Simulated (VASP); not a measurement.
Method: G0W0 on PBE orbitals, VASP's PBE PAW potentials (set 64) (plane waves; VASP).

Input for VASP

### INCAR
```
SYSTEM = Mg2Si
PREC = Normal; ENCUT = 500; LREAL = .False.
LASPH = .True.; NBANDS = 132
ALGO = EVGW0
ISMEAR = 0; SIGMA = 0.01
GGA = PE
LWAVE = .False.; LCHARG = .False.
NELMGW = 1; NOMEGA = 64; ENCUTGW = 170
NBANDSGW = 20; LSPECTRALGW = .True.
```

POSCAR:
```
Mg2Si
3.169820
  0.0000000000   1.0000000000   1.0000000000
  1.0000000000   0.0000000000   1.0000000000
  1.0000000000   1.0000000000   0.0000000000
Mg Si
2 1
Cartesian
  0.5000000000   0.5000000000   0.5000000000
  1.5000000000   1.5000000000   1.5000000000
  0.0000000000   0.0000000000   0.0000000000
```

File KPOINTS:
```
Automatic mesh
0
Gamma
4 4 4
0 0 0
```

POTCAR, in this order: Mg_sv_GW Si_GW (PBE.64 set). Program: vasp_std. Read from the step before: WAVECAR, WAVEDER.

Output of the run:

### OSZICAR
```
energies w=
    0.000    0.000    0.817    0.000    1.631    0.000    2.443    0.000
    3.249    0.000    4.049    0.000    4.841    0.000    5.624    0.000
    6.399    0.000    7.163    0.000    7.917    0.000    8.661    0.000
    9.394    0.000   10.119    0.000   10.834    0.000   11.541    0.000
   12.240    0.000   12.933    0.000   13.620    0.000   14.302    0.000
   14.982    0.000   15.659    0.000   16.336    0.000   17.013    0.000
   17.693    0.000   18.377    0.000   19.067    0.000   19.764    0.000
   20.470    0.000   21.188    0.000   21.919    0.000   22.666    0.000
   23.432    0.000   24.219    0.000   25.031    0.000   25.870    0.000
   26.742    0.000   27.650    0.000   28.599    0.000   29.596    0.000
   30.645    0.000   31.754    0.000   32.933    0.000   34.191    0.000
   35.538    0.000   36.990    0.000   38.563    0.000   40.274    0.000
   42.149    0.000   44.216    0.000   46.510    0.000   49.076    0.000
   51.968    0.000   55.258    0.000   59.039    0.000   63.432    0.000
   68.605    0.000   74.785    0.000   82.301    0.000   91.636    0.000
  103.534    0.000  119.206    0.000  140.757    0.000  172.210    0.000
NQ=   1    0.0000    0.0000    0.0000,
 performed        226000 updates of chi_q(r,r)
NQ=   2    0.2500    0.0000    0.0000,
 performed        642000 updates of chi_q(r,r)
NQ=   3    0.5000    0.0000    0.0000,
 performed        963000 updates of chi_q(r,r)
NQ=   4    0.2500    0.2500    0.0000,
 performed       1342000 updates of chi_q(r,r)
NQ=   5    0.5000    0.2500    0.0000,
 performed       1843000 updates of chi_q(r,r)
NQ=   6   -0.2500    0.2500    0.0000,
 performed       2291000 updates of chi_q(r,r)
NQ=   7    0.5000    0.5000    0.0000,
 performed       2591000 updates of chi_q(r,r)
NQ=   8   -0.2500    0.5000    0.2500,
 performed       2975000 updates of chi_q(r,r)
 resolving degeneracies of screened two electron integrals
```

File OUTCAR:
```


 k-point   1 :       0.0000    0.0000    0.0000
  band No.  KS-energies  QP-energies   sigma(KS)   V_xc(KS)     V^pw_x(r,r')   Z            occupation Imag(sigma)

      1     -72.0584     -81.4195     -47.5299     -33.7324     -56.4905       0.6785       2.0000       0.8902
      2     -72.0584     -81.4195     -47.5299     -33.7324     -56.4905       0.6785       2.0000       0.8902
      3     -38.8239     -44.0286     -40.6362     -33.0857     -48.5822       0.6893       2.0000       0.6341
      4     -38.8239     -44.0286     -40.6362     -33.0857     -48.5822       0.6893       2.0000       0.6341
      5     -38.8239     -44.0286     -40.6362     -33.0857     -48.5822       0.6893       2.0000       0.6341
      6     -38.8090     -44.0725     -40.6720     -33.1190     -48.6188       0.6969       2.0000       0.6316
      7     -38.8090     -44.0725     -40.6720     -33.1190     -48.6188       0.6969       2.0000       0.6316
      8     -38.8090     -44.0725     -40.6720     -33.1190     -48.6188       0.6969       2.0000       0.6316
      9      -5.2351      -5.8361     -10.6761      -9.8174     -15.8420       0.6999       2.0000       1.6234
     10       3.9068       3.4799     -10.7092     -10.1377     -11.4060       0.7468       2.0000       0.1803
     11       3.9068       3.4799     -10.7092     -10.1377     -11.4060       0.7468       2.0000       0.1803
     12       3.9068       3.4799     -10.7092     -10.1377     -11.4060       0.7468       2.0000       0.1803
     13       5.8056       5.9955      -9.0613      -9.3130      -5.1307       0.7545       0.0000      -0.3206
     14       6.4546       6.6594      -9.2784      -9.5503      -5.5090       0.7528       0.0000      -0.3262
     15       6.4546       6.6594      -9.2784      -9.5503      -5.5090       0.7528       0.0000      -0.3262
     16       6.4546       6.6594      -9.2784      -9.5503      -5.5090       0.7528       0.0000      -0.3262
     17       9.5250       9.7423      -8.3559      -8.6449      -3.7285       0.7519       0.0000      -0.5217
     18       9.5250       9.7423      -8.3559      -8.6449      -3.7285       0.7519       0.0000      -0.5217
     19      10.3964      10.7774     -10.0901     -10.5959      -4.8391       0.7534       0.0000      -0.6943
     20      11.1936      11.2109      -8.1784      -8.2012      -2.8562       0.7582       0.0000      -0.8585

 k-point   2 :       0.2500    0.0000    0.0000
  band No.  KS-energies  QP-energies   sigma(KS)   V_xc(KS)     V^pw_x(r,r')   Z            occupation Imag(sigma)

      1     -72.0595     -81.3973     -47.5286     -33.7303     -56.4886       0.6767       2.0000       0.8898
      2     -72.0565     -81.5237     -47.5308     -33.7340     -56.4916       0.6862       2.0000       0.8904
      3     -38.8218     -44.0537     -40.6417     -33.0901     -48.5879       0.6928       2.0000       0.6337
      4     -38.8218     -44.0537     -40.6417     -33.0901     -48.5879       0.6928       2.0000       0.6337
      5     -38.8218     -44.0537     -40.6417     -33.0901     -48.5879       0.6928       2.0000       0.6337
      6     -38.8113     -44.0571     -40.6669     -33.1138     -48.6135       0.6945       2.0000       0.6320
      7     -38.8113     -44.0571     -40.6669     -33.1138     -48.6135       0.6945       2.0000       0.6320
      8     -38.8113     -44.0571     -40.6669     -33.1138     -48.6135       0.6945       2.0000       0.6320
      9      -4.6885      -5.2596     -10.7622      -9.9466     -15.7138       0.7002       2.0000       1.4876
     10       1.1007       0.6029     -10.2999      -9.6205     -12.0276       0.7327       2.0000       0.3736
     11       3.4721       3.0389     -10.6977     -10.1168     -11.5284       0.7456       2.0000       0.1983
     12       3.4721       3.0389     -10.6977     -10.1168     -11.5284       0.7456       2.0000       0.1983
     13       5.5636       5.7720      -9.3682      -9.6435      -5.6312       0.7570       0.0000      -0.2975
     14       6.9037       7.0954      -9.0241      -9.2787      -5.0773       0.7529       0.0000      -0.3576
     15       6.9037       7.0954      -9.0241      -9.2787      -5.0773       0.7529       0.0000      -0.3576
     16       8.7565       8.9359      -9.0644      -9.3046      -4.5026       0.7465       0.0000      -0.4962
     17       8.9235       9.1105      -8.4507      -8.6991      -3.8887       0.7531       0.0000      -0.5156
     18       8.9235       9.1105      -8.4507      -8.6991      -3.8887       0.7531       0.0000      -0.5156
     19      10.0908      10.2786      -8.4679      -8.7160      -3.4448       0.7569       0.0000      -0.6636
     20      13.1664      13.5514      -9.6939     -10.2074      -4.1237       0.7498       0.0000      -0.9351

 k-point   3 :       0.5000    0.0000    0.0000
  band No.  KS-energies  QP-energies   sigma(KS)   V_xc(KS)     V^pw_x(r,r')   Z            occupation Imag(sigma)

      1     -72.0581     -81.4481     -47.5296     -33.7322     -56.4901       0.6806       2.0000       0.8901
      2     -72.0581     -81.4481     -47.5296     -33.7322     -56.4901       0.6806       2.0000       0.8901
      3     -38.8166     -44.0580     -40.6545     -33.1016     -48.6009       0.6940       2.0000       0.6328
      4     -38.8166     -44.0580     -40.6545     -33.1016     -48.6009       0.6940       2.0000       0.6328
      5     -38.8166     -44.0580     -40.6545     -33.1016     -48.6009       0.6940       2.0000       0.6328
      6     -38.8166     -44.0580     -40.6545     -33.1016     -48.6009       0.6940       2.0000       0.6328
      7     -38.8166     -44.0580     -40.6545     -33.1016     -48.6009       0.6940       2.0000       0.6328
      8     -38.8166     -44.0580     -40.6545     -33.1016     -48.6009       0.6940       2.0000       0.6328
      9      -3.7847      -4.2979     -11.0540     -10.3180     -15.6682       0.6974       2.0000       1.2785
     10      -0.8898      -1.4867     -10.0098      -9.1861     -12.7487       0.7247       2.0000       0.6474
     11       3.2010       2.7488     -10.7603     -10.1514     -11.7440       0.7426       2.0000       0.2185
     12       3.2010       2.7488     -10.7603     -10.1514     -11.7440       0.7426       2.0000       0.2185
     13       5.1644       5.3750      -9.4894      -9.7678      -5.8477       0.7566       0.0000      -0.2783
     14       6.4307       6.5943      -8.6179      -8.8341      -4.7721       0.7565       0.0000      -0.3359
     15       6.4307       6.5943      -8.6179      -8.8341      -4.7721       0.7565       0.0000      -0.3359
     16       8.8953       8.9376      -7.5775      -7.6333      -2.8184       0.7569       0.0000      -0.5743
     17      11.8965      12.1773      -8.7756      -9.1503      -3.5802       0.7496       0.0000      -0.7673
     18      11.8965      12.1773      -8.7756      -9.1503      -3.5802       0.7496       0.0000      -0.7673
     19      12.1149      12.3283      -8.7693      -9.0538      -3.2768       0.7504       0.0000      -0.9112
     20      12.1149      12.3283      -8.7693      -9.0538      -3.2768       0.7504       0.0000      -0.9112

 k-point   4 :       0.2500    0.2500    0.0000
  band No.  KS-energies  QP-energies   sigma(KS)   V_xc(KS)     V^pw_x(r,r')   Z            occupation Imag(sigma)

      1     -72.0589     -81.4115     -47.5286     -33.7301     -56.4884       0.6778       2.0000       0.8898
      2     -72.0567     -81.5000     -47.5307     -33.7340     -56.4916       0.6845       2.0000       0.8904
      3     -38.8248     -44.0286     -40.6352     -33.0831     -48.5812       0.6890       2.0000       0.6342
      4     -38.8248     -44.0286     -40.6352     -33.0831     -48.5812       0.6890       2.0000       0.6342
      5     -38.8184     -44.0443     -40.6512     -33.0970     -48.5972       0.6918       2.0000       0.6330
      6     -38.8149     -44.0588     -40.6574     -33.1061     -48.6040       0.6944       2.0000       0.6326
      7     -38.8082     -44.0761     -40.6738     -33.1209     -48.6206       0.6975       2.0000       0.6315
      8     -38.8082     -44.0761     -40.6738     -33.1209     -48.6206       0.6975       2.0000       0.6315
      9      -4.5017      -5.0628     -10.7891      -9.9870     -15.6642       0.6995       2.0000       1.4404
     10       1.4804       1.0135     -10.5211      -9.8866     -12.0348       0.7359       2.0000       0.3344
     11       2.6412       2.1742     -10.5192      -9.8881     -11.6742       0.7401       2.0000       0.2476
     12       2.6412       2.1742     -10.5192      -9.8881     -11.6742       0.7401       2.0000       0.2476
     13       5.1009       5.2877      -9.3175      -9.5638      -5.7917       0.7581       0.0000      -0.2713
     14       5.6621       5.7358      -7.9843      -8.0811      -4.2470       0.7621       0.0000      -0.3155
     15       8.7034       8.9537      -9.5307      -9.8665      -5.0328       0.7455       0.0000      -0.4894
     16       8.7034       8.9537      -9.5307      -9.8665      -5.0328       0.7455       0.0000      -0.4894
     17       9.3307       9.5964      -9.3942      -9.7507      -4.6580       0.7454       0.0000      -0.5256
     18      10.4345      10.6541      -8.3641      -8.6554      -3.4870       0.7540       0.0000      -0.6283
     19      12.6637      12.8150      -7.8690      -8.0687      -2.5384       0.7573       0.0000      -0.9004
     20      12.6637      12.8150      -7.8690      -8.0687      -2.5384       0.7573       0.0000      -0.9004

 k-point   5 :       0.5000    0.2500    0.0000
  band No.  KS-energies  QP-energies   sigma(KS)   V_xc(KS)     V^pw_x(r,r')   Z            occupation Imag(sigma)

      1     -72.0581     -81.5093     -47.5296     -33.7322     -56.4901       0.6850       2.0000       0.8901
      2     -72.0581     -81.5093     -47.5296     -33.7322     -56.4901       0.6850       2.0000       0.8901
      3     -38.8235     -44.0516     -40.6392     -33.0854     -48.5850       0.6921       2.0000       0.6339
      4     -38.8235     -44.0516     -40.6392     -33.0854     -48.5850       0.6921       2.0000       0.6339
      5     -38.8235     -44.0516     -40.6392     -33.0854     -48.5850       0.6921       2.0000       0.6339
      6     -38.8098     -44.0711     -40.6701     -33.1176     -48.6170       0.6966       2.0000       0.6317
      7     -38.8098     -44.0711     -40.6701     -33.1176     -48.6170       0.6966       2.0000       0.6317
      8     -38.8098     -44.0711     -40.6701     -33.1176     -48.6170       0.6966       2.0000       0.6317
      9      -3.5739      -4.0841     -11.0748     -10.3456     -15.5927       0.6996       2.0000       1.2252
...
```
(Selected blocks of OUTCAR.)

The mesh is coarse and the basis finite, so the quasiparticle values are not converged. VASP warned that its frequency grid is unfit for quasiparticle energies.

The structure comes from a computed database's Mg2Si entry (Fm-3m); how it stands against other phases isn't given here. The cell was not relaxed at this level. The k-mesh is coarse (spacing up to 0.43 per Å, 2π included), so the numbers may not be converged in it.
